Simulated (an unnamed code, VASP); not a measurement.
# Hf2NO2 in two plane-wave programs, part 2 of 2

Wanted: the spread between two codes on one cell, functional and k mesh. The structure shown is the end of the unnamed-code relaxation below.

VASP 6.6.1 and the unnamed code.

So far: Starting point; the unnamed code: relaxation, PBEsol.

**3. VASP: single point, PBEsol**

Level of this step: PBEsol; plane waves and PAW (N, Hf_pv, O) (VASP).

The same cell, functional, mesh and smearing now go to VASP, with its own data sets.

Lines of VASP's logs that name or quote its potential files are left out.

The input, INCAR:

```
SYSTEM = Hf2NO2
PREC = Accurate
ENCUT = 520
EDIFF = 1E-06
NELM = 120
ISMEAR = 1
SIGMA = 0.2
LREAL = .FALSE.
ALGO = Normal
GGA = PS
NBANDS = 24
LASPH = .TRUE.
LORBIT = 11
LWAVE = .FALSE.
LCHARG = .FALSE.
ISIF = 2
LDIPOL = .TRUE.
IDIPOL = 3
DIPOL = 0.5 0.5 0.307
LVHAR = .TRUE.
GGA_COMPAT = .FALSE.
NELMDL = -8
KPAR = 2
```

The input, POSCAR:

```
Hf2NO2
1.0
    3.1945531815      0.0000000000      0.0000000000
   -1.5972765908      2.7665642089      0.0000000000
    0.0000000000      0.0000000000     32.6000000000
N Hf O
1 2 2
Direct
    0.0000000000      0.0000000000      0.3067484663
    0.3333333333      0.6666666667      0.3473915091
    0.6666666667      0.3333333333      0.2661054235
    0.6666666667      0.3333333333      0.3775401793
    0.3333333333      0.6666666667      0.2359567532
```

The input, KPOINTS:

```
Automatic mesh
0
Gamma
12 12 1
0 0 0
```

The projector-augmented-wave data sets are N, Hf_pv and O (PBE family, release 64).

Started as:

```console
mpirun -np 2 vasp_std
```

Numbers of over 12 decimals in the logs are rounded to 6 here.

Log:

```text
[banner, memory and clock lines left out]
running    2 mpi-ranks, on    1 nodes
 distrk:  each k-point on    1 cores,    2 groups
 distr:  one band on    1 cores,    1 groups

 POSCAR found type information on POSCAR N HfO
 POSCAR found :  3 types and       5 ions
|                                                                             |
|               ----> ADVICE to this user running VASP <----                  |
|                                                                             |
|     You enforced a specific xc type in the INCAR file but a different       |
|     [... a line on the potential file left out ...]
|     I HOPE YOU KNOW WHAT YOU ARE DOING!                                     |
|                                                                             |

 LDA part: xc-table for (Slater+PW92), standard interpolation
 POSCAR, INCAR and KPOINTS ok, starting setup
 FFT: planning ... GRIDC
 FFT: planning ... GRID_SOFT
 FFT: planning ... GRID
 WAVECAR not read
 entering main loop
       N       E                     dE             d eps       ncg     rms          rms(c)
DAV:   1     0.281196838945E+03    0.28120E+03   -0.18043E+04  1128   0.120E+03
DAV:   2    -0.246738489117E+02   -0.30587E+03   -0.30123E+03  1304   0.286E+02
DAV:   3    -0.602485644051E+02   -0.35575E+02   -0.35393E+02  1112   0.977E+01
DAV:   4    -0.609907938673E+02   -0.74223E+00   -0.74008E+00  1232   0.161E+01
DAV:   5    -0.610083682254E+02   -0.17574E-01   -0.17570E-01  1176   0.226E+00
DAV:   6    -0.610090980230E+02   -0.72980E-03   -0.72968E-03  1256   0.463E-01
DAV:   7    -0.610091242769E+02   -0.26254E-04   -0.26254E-04  1168   0.839E-02
DAV:   8    -0.610091256449E+02   -0.13680E-05   -0.13676E-05  1160   0.192E-02    0.770E+01
DAV:   9    -0.538539393175E+02    0.71552E+01   -0.41785E+01  1144   0.355E+01    0.630E+01
DAV:  10    -0.539043308797E+02   -0.50392E-01   -0.73111E+00  1104   0.176E+01    0.123E+01
DAV:  11    -0.535629971009E+02    0.34133E+00   -0.24597E+00  1160   0.995E+00    0.217E+00
DAV:  12    -0.535552221089E+02    0.77750E-02   -0.17794E-01  1176   0.286E+00    0.240E+00
DAV:  13    -0.535549999311E+02    0.22218E-03   -0.61973E-02  1192   0.152E+00    0.161E+00
DAV:  14    -0.535524188462E+02    0.25811E-02   -0.15516E-02  1176   0.810E-01    0.324E-01
[...]
DAV:  20    -0.535541749427E+02   -0.14075E-03   -0.37612E-05  1136   0.214E-02    0.158E-02
DAV:  21    -0.535542575866E+02   -0.82644E-04   -0.73164E-06  1088   0.131E-02    0.544E-03
DAV:  22    -0.535543425814E+02   -0.84995E-04   -0.26343E-06   880   0.629E-03    0.485E-03
DAV:  23    -0.535543919095E+02   -0.49328E-04   -0.19333E-06   864   0.433E-03    0.405E-03
DAV:  24    -0.535544079355E+02   -0.16026E-04   -0.82524E-07   880   0.343E-03    0.184E-03
DAV:  25    -0.535544119485E+02   -0.40130E-05   -0.10565E-07   824   0.145E-03    0.650E-04
DAV:  26    -0.535544147555E+02   -0.28070E-05   -0.11372E-07   792   0.949E-04    0.336E-04
DAV:  27    -0.535544157378E+02   -0.98233E-06   -0.33169E-08   752   0.524E-04
   1 F= -.53554416E+02 E0= -.53551401E+02  d E =-.904481E-02
```

Parts of OUTCAR (step 3):

```text
ion  position               nearest neighbor table
   1  0.000  0.000  0.307-   2 2.27   3 2.27   3 2.27   2 2.27   3 2.27   2 2.27
   2  0.333  0.667  0.347-   4 2.09   4 2.09   4 2.09   1 2.27   1 2.27   1 2.27   3 3.23   3 3.23
                             3 3.23
   3  0.667  0.333  0.266-   5 2.09   5 2.09   5 2.09   1 2.27   1 2.27   1 2.27   2 3.23   2 3.23
                             2 3.23
   4  0.667  0.333  0.378-   2 2.09   2 2.09   2 2.09
   5  0.333  0.667  0.236-   3 2.09   3 2.09   3 2.09

  LATTYP: Found a hexagonal cell.
 ALAT       =     3.1945531815
 C/A-ratio  =    10.2048700234

 Subroutine GETGRP returns: Found 12 space group operations
 (whereof  6 operations were pure point group operations)

The static configuration has the point symmetry C_3v.
 The point group associated with its full space group is D_3d.

 Found     19 irreducible k-points:

   k-points           NKPTS =     19   k-points in BZ     NKDIM =     19   number of bands    NBANDS=     24

   dimension x,y,z NGX =    24 NGY =   24 NGZ =  250
   dimension x,y,z NGXF=    48 NGYF=   48 NGZF=  500

   ENCUT  =  520.0 eV  38.22 Ry    6.18 a.u.   5.94  5.94 60.61*2*pi/ulx,y,z

   NELECT =      37.0000    total number of electrons

 k-points in reciprocal lattice and weights: Automatic mesh
   0.00000000  0.00000000  0.00000000       0.007
   0.08333333  0.00000000  0.00000000       0.042
   0.16666667  0.00000000  0.00000000       0.042
   0.25000000  0.00000000  0.00000000       0.042
   0.33333333  0.00000000  0.00000000       0.042
   0.41666667 -0.00000000  0.00000000       0.042
   0.50000000  0.00000000  0.00000000       0.021
   0.08333333  0.08333333  0.00000000       0.042
   0.16666667  0.08333333  0.00000000       0.083
[...]
0.33333333  0.25000000  0.00000000       0.083
   0.33333333  0.33333333  0.00000000       0.014

 dipolmoment           0.000000      0.000000      0.000003 electrons x Angstroem

 average (electrostatic) potential at core
       1 -72.3062       2 -45.4703       3 -45.4703       4 -78.8728       5 -78.8728

 E-fermi :  -2.3699

 k-point     1 :       0.0000    0.0000    0.0000
  band No.  band energies     occupation
    ...
     14      -8.1744      2.00000
     15      -8.1430      2.00000
     16      -6.2375      2.00000
     17      -5.7515      2.00000
     18      -5.7515      2.00000
     19      -1.7198     -0.00004
     20      -1.7198     -0.00004
     21      -1.5946     -0.00000
     22       0.1464     -0.00000
     23       0.2237     -0.00000
    ...

 k-point     2 :       0.0833    0.0000    0.0000
  band No.  band energies     occupation
    ...
     14      -8.1273      2.00000
     15      -8.0084      2.00000
     16      -6.2300      2.00000
     17      -6.0430      2.00000
     18      -5.9159      2.00000
     19      -1.8970     -0.00415
     20      -1.4802     -0.00000
     21      -1.4360     -0.00000
     22       0.1542     -0.00000
     23       0.2827     -0.00000
    ...

 k-point     3 :       0.1667    0.0000    0.0000
  band No.  band energies     occupation
    ...
     15      -7.7828      2.00000
     16      -7.0871      2.00000
     17      -6.2573      2.00000
     18      -5.8847      2.00000
     19      -2.3483      0.81813
     20      -1.0638     -0.00000
     21      -0.9336     -0.00000
     22       0.3740     -0.00000
     23       0.5414     -0.00000
     24       0.7004     -0.00000

  Total       -0.9593006     -0.9593006     -0.7917256      0.0000000      0.0000000     -0.0000000
  in kB       -5.3345379     -5.3345379     -4.4026767      0.0000000      0.0000000     -0.0000000
  external PRESSURE =      -5.0239175 kB  Pullay stress =       0.0000000 kB

  energy-cutoff  :      520.00
  volume of cell :      288.12
      direct lattice vectors                 reciprocal lattice vectors
     3.194553181  0.000000000  0.000000000     0.313032823  0.180729585  0.000000000
    -1.597276591  2.766564209  0.000000000     0.000000000  0.361459169  0.000000000
     0.000000000  0.000000000 32.600000000     0.000000000  0.000000000  0.030674847

 POSITION                                       TOTAL-FORCE (eV/Angst)
 -----------------------------------------------------------------------------------
      0.00000      0.00000     10.00000         0.000000      0.000000     -0.000000
     -0.00000      1.84438     11.32496         0.000000      0.000000      0.060137
      1.59728      0.92219      8.67504         0.000000     -0.000000     -0.060137
      1.59728      0.92219     12.30781        -0.000000     -0.000000     -0.191451
     -0.00000      1.84438      7.69219         0.000000      0.000000      0.191451
 -----------------------------------------------------------------------------------
    total drift:                               -0.000000     -0.000000     -0.000009

  FREE ENERGIE OF THE ION-ELECTRON SYSTEM (eV)
  ---------------------------------------------------
  free  energy   TOTEN  =       -53.5544157378 eV

  energy  without entropy=      -53.5453709294  energy(sigma->0) =      -53.55140080

 vacuum level on the upper side and lower side of the slab         2.311         2.311

 total charge
# of ion       s       p       d       tot
------------------------------------------
    1        1.231   2.496   0.000   3.728
    2        0.313   6.633   1.665   8.612
    3        0.313   6.633   1.665   8.612
    4        1.562   3.478   0.000   5.040
    5        1.562   3.478   0.000   5.040
--------------------------------------------------
tot          4.982  22.719   3.330  31.031

[... 3 further parts left out ...]
```

This run has no spin polarisation. Its electron count is odd, so without a moment it is a metal by construction. Harder data sets than Hf_pv exist (the GW ones), and pressures, volumes and forces can shift noticeably with them.

**4. Comparison**

Known differences besides the potentials themselves: the unnamed code cuts the interaction across the vacuum, VASP repeats the sheet with a dipole correction (LDIPOL); the data sets hold 69 valence electrons in the unnamed code (on its PAW soft_1 files) and 37 in VASP; the cutoff is 420 eV in the unnamed code and 520 eV in VASP; the unnamed code makes its cores anew for this functional, VASP keeps those of its PBE data sets. Total energies have different zeros and are not compared.

Forces (eV/Å; atoms numbered as in POSCAR):

```
atom      unnamed x, y, z          VASP x, y, z
  N1  0.000, 0.000, 0.000   0.000, 0.000, 0.000
 Hf2  0.000, 0.000, 0.000   0.000, 0.000, 0.060
 Hf3  0.000, 0.000, 0.000  0.000, 0.000, -0.060
  O4  0.000, 0.000, 0.000  0.000, 0.000, -0.191
  O5  0.000, 0.000, 0.000   0.000, 0.000, 0.191
```

The forces differ by 73 meV/Å r.m.s., where the r.m.s. force is 0.000 eV/Å in the unnamed code and 0.073 eV/Å in VASP: the atoms lie near their places of rest in the unnamed code, so a percentage would say little (all taken over all components). Where the cell holds vacuum, a pressure given here is an average over it and none of the material.

**5. What the set-up changes**

Further runs change the set-up of one program: the unnamed code's method, potentials or start, or VASP's data sets, cutoff or form of LDA. The table gives that difference for each run.

```
                                   run  r.m.s. force difference (meV/Å)
                              as above                               73
VASP with the data sets N, Hf_sv and O                               44
```

**6. What came out**

```
r.m.s. force difference (single point, PBEsol) : 73 meV/Å
```

The r.m.s. force difference is 73 meV/Å (single point, PBEsol), beyond the 12 meV/Å picked in this series as the mark of a large difference. The data sets hold unlike numbers of valence electrons (69 in the unnamed code and 37 in VASP), so part of the differences may come from the potentials. Single point, PBEsol, VASP with the data sets N, Hf_sv and O: r.m.s. force difference goes from 73 to 44 meV/Å. Such differences can come from data sets, numerical settings and the points named under the comparisons, not from the functional's error against experiment.

[Lines on the potential files, build, host, timing and source positions are cut from VASP's logs without a mark.]

[Logs are printed without paths, hosts, clocks, repeated set-up lines and the standing remarks that a program may print on its own settings, such as how far it seeks lower states.]

[Hosts, paths, dates, database ids (printed as entryN), source tags and the programs' standing remarks are cut or masked in the printed files.]

[VASP runs that did not converge can be left out without a line of their own.]
